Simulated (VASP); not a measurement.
Given:

```
CELL_PARAMETERS angstrom
      3.83695    -4.60143     0.00000
      3.83695     4.60143     0.00000
      0.00000     0.00000     3.49635
ATOMIC_POSITIONS crystal
  Fe 0.50000 0.50000 0.50000
  Cl 0.73274 0.26726 0.50000
  Cl 0.26726 0.73274 0.50000
  Cl 0.28356 0.28356 0.00000
  Cl 0.71644 0.71644 0.00000
```

These are PBEsol GGA, VASP's PBE PAW potentials (set 64) (plane waves; VASP 6.6.1) values and carry that method's errors. Numerical set-up: 300 eV cut-off, 3×3×5 Γ-centred mesh, Fermi-Dirac smearing of 0.050 eV, potentials Fe Cl.

At this cut-off the stress carries a Pulay error, which pulls relaxed volumes low. The run has a spin-polarised start. Other spin orders were not tried in this run.

**Question.** Give the force on each atom (eV/Å).

**Answer.** 
```csv
atom,Fx,Fy,Fz
Fe1,0.000,0.000,0.000
Cl2,0.000,0.304,0.000
Cl3,0.000,-0.304,0.000
Cl4,0.405,0.000,0.000
Cl5,-0.405,0.000,0.000
```

**Question.** Give the stress tensor in GPa (positive for a compressed cell).

**Answer.** 
```
-2.18   0.00   0.00
 0.00  -2.12   0.00
 0.00   0.00  -3.38
```
The pressure is its mean diagonal, -2.56 GPa.

The structure comes from a computed database's FeCl4 entry; how it stands against other phases isn't given here. The cell was not relaxed at this level. The k-mesh is coarse (spacing up to 0.36 per Å, 2π included), so the numbers may not be converged in it.
